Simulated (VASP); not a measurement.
The cell holds one Sr (fcc) (211) slab, with vacuum along c, ions free to move until forces fall under 0.03 eV/Å, no reconstruction beyond this cell, dipole correction on.

Consider the following.

```
Sr
1.0
   10.42587     0.00000     0.00000
    0.00000     4.25634     0.00000
    0.00000     0.00000    29.59486
Sr
12
Direct
  0.66225   0.25000   0.27395
  0.99782   0.75000   0.31299
  0.33546   0.25000   0.35496
  0.66805   0.75000   0.39473
  0.00161   0.25000   0.43666
  0.33375   0.75000   0.47995
  0.66625   0.25000   0.52005
  0.99839   0.75000   0.56334
  0.33195   0.25000   0.60527
  0.66454   0.75000   0.64504
  0.00218   0.25000   0.68701
  0.33775   0.75000   0.72605
```

All values below come from PBE GGA, VASP's PBE PAW potentials (set 64) (plane waves; VASP). Settings: 400 eV cut-off, 3×7×1 Γ-centred mesh, first-order Methfessel-Paxton smearing of 0.10 eV, potentials Sr_sv.

Slab and bulk use different k-meshes, so the surface energy is good to a few per cent at best.

* **surface energy**: 0.39 J/m²
* **work function**: 2.46 eV
* **band gap (on the k-mesh)**: none (metal, semimetal or under 0.01 eV)

The cell is a thin slab with vacuum, built from Sr (fcc): (211) face.
